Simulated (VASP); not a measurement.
Level of theory: LDA (Ceperley-Alder, Perdew-Zunger), VASP's LDA PAW potentials (set 64) (plane waves; VASP).

The input files of a VASP run:

**POSCAR**
```
AlB2
1.0
  1.4755563036  -2.5557380346   0.0000000000
  1.4755563036   2.5557380346   0.0000000000
  0.0000000000   0.0000000000   3.2062563683
Al B
1 2
Cartesian
  0.0000000000   0.0000000000   0.0000000000
  1.4755563036   0.8519143820   1.6031281842
  1.4755563036  -0.8519143820   1.6031281842
```

### KPOINTS
```
Automatic mesh
0
Gamma
12 12 10
0 0 0
```

**INCAR**
```
SYSTEM = AlB2
PREC = Accurate; ENCUT = 620; LREAL = .False.
LASPH = .True.
EDIFF = 1E-6; NELM = 100; ALGO = Normal
ISMEAR = 1; SIGMA = 0.1
IBRION = 2; NSW = 40; ISIF = 3
EDIFFG = -0.02; PSTRESS = 50
LWAVE = .False.; LCHARG = .False.
```

POTCAR, in this order: Al B (LDA.64 set). Program: vasp_std.

Output of the run:

OSZICAR:
```
       N       E                     dE             d eps       ncg     rms          rms(c)
DAV:   1     0.987079599377E+01    0.98708E+01   -0.44040E+03  1856   0.103E+03
DAV:   2    -0.208023514863E+02   -0.30673E+02   -0.29716E+02  2584   0.142E+02
DAV:   3    -0.211959546236E+02   -0.39360E+00   -0.36565E+00  2400   0.189E+01
DAV:   4    -0.211977859650E+02   -0.18313E-02   -0.18313E-02  2888   0.825E-01
DAV:   5    -0.211977862710E+02   -0.30600E-06   -0.30544E-06  2496   0.118E-02    0.575E+00
DAV:   6    -0.195718468433E+02    0.16259E+01   -0.35956E+00  2080   0.114E+01    0.243E+00
DAV:   7    -0.193477945605E+02    0.22405E+00   -0.10697E+00  2368   0.623E+00    0.784E-01
DAV:   8    -0.193432617563E+02    0.45328E-02   -0.14373E-02  2096   0.135E+00    0.156E-01
DAV:   9    -0.193431091268E+02    0.15263E-03   -0.74119E-04  2640   0.182E-01    0.590E-02
DAV:  10    -0.193431085124E+02    0.61439E-06   -0.10954E-05  2392   0.337E-02    0.185E-02
DAV:  11    -0.193431084714E+02    0.41047E-07   -0.52491E-07  1928   0.663E-03
   1 F= -.18588434E+02 E0= -.18588627E+02  d E =-.185884E+02
       N       E                     dE             d eps       ncg     rms          rms(c)
DAV:   1    -0.193452650172E+02   -0.21565E-02   -0.13307E-02  2616   0.110E+00    0.713E-02
DAV:   2    -0.193450408700E+02    0.22415E-03   -0.52836E-04  2312   0.169E-01    0.353E-02
DAV:   3    -0.193449929151E+02    0.47955E-04   -0.21332E-04  2400   0.917E-02    0.103E-02
DAV:   4    -0.193449913345E+02    0.15806E-05   -0.70104E-06  2184   0.234E-02    0.308E-03
DAV:   5    -0.193449912391E+02    0.95387E-07   -0.35446E-07  1448   0.440E-03
   2 F= -.18588521E+02 E0= -.18588681E+02  d E =-.870477E-04
       N       E                     dE             d eps       ncg     rms          rms(c)
DAV:   1    -0.193444468954E+02    0.54444E-03   -0.28489E-03  2600   0.508E-01    0.331E-02
DAV:   2    -0.193443984721E+02    0.48423E-04   -0.11373E-04  2272   0.784E-02    0.165E-02
DAV:   3    -0.193443881057E+02    0.10366E-04   -0.46311E-05  2328   0.427E-02    0.477E-03
DAV:   4    -0.193443877645E+02    0.34123E-06   -0.15373E-06  1568   0.110E-02
   3 F= -.18588747E+02 E0= -.18588932E+02  d E =-.312731E-03
```

**OUTCAR**
```
------------------------ aborting loop because EDIFF is reached ----------------------------------------
  FORCE on cell =-STRESS in cart. coord.  units (eV):
  Direction    XX          YY          ZZ          XY          YZ          ZX
  --------------------------------------------------------------------------------------
  Total        0.7392572      0.7392570      0.7257963     -0.0000000      0.0000000      0.0000000
  in kB       48.9158867     48.9158691     48.0251917     -0.0000000      0.0000000      0.0000000
  external PRESSURE =      -1.3810175 kB  Pullay stress =      50.0000000 kB
  volume of cell :       24.21
      direct lattice vectors                 reciprocal lattice vectors
     1.477519327 -2.559138082 -0.000000000     0.338405049 -0.195378281 -0.000000000
     1.477519327  2.559138082 -0.000000000     0.338405049  0.195378281 -0.000000000
     0.000000000  0.000000000  3.201837976     0.000000000 -0.000000000  0.312320613
 POSITION                                       TOTAL-FORCE (eV/Angst)
 -----------------------------------------------------------------------------------
      0.00000      0.00000      0.00000         0.000000      0.000000      0.000000
      1.47752      0.85305      1.60092        -0.000000     -0.000000     -0.000000
      1.47752     -0.85305      1.60092         0.000000      0.000000      0.000000
 -----------------------------------------------------------------------------------
    total drift:                                0.000000     -0.000000      0.000000
  FREE ENERGIE OF THE ION-ELECTRON SYSTEM (eV)
  ---------------------------------------------------
  free  energy   TOTEN  =       -19.3443877645 eV

  energy  without entropy=      -19.3449435713  energy(sigma->0) =      -19.34457303
  enthalpy is  TOTEN    =       -18.5887465126 eV   P V=        0.7556412519

 reached required accuracy - stopping structural energy minimisation
```
(Selected blocks of OUTCAR.)

**CONTCAR**
```
AlB2
   1.00000000000000
     1.4775193265351370   -2.5591380823472236   -0.0000000000000000
     1.4775193265351370    2.5591380823472236   -0.0000000000000000
     0.0000000000000000    0.0000000000000000    3.2018379759306788
  Al              B
     1     2
Direct
     0.0000000000000000    0.0000000000000000    0.0000000000000000
     0.3333330000000032    0.6666669999999968    0.5000000000000000
     0.6666669999999968    0.3333330000000032    0.5000000000000000
```

The compound is AlB2 in the AlB2 type structure. This run relaxes it under an external pressure of 5 GPa. Symmetry was kept, so distortions that lower it aren't found. The electron count is odd and the run is not spin-polarised, which forces a metal.
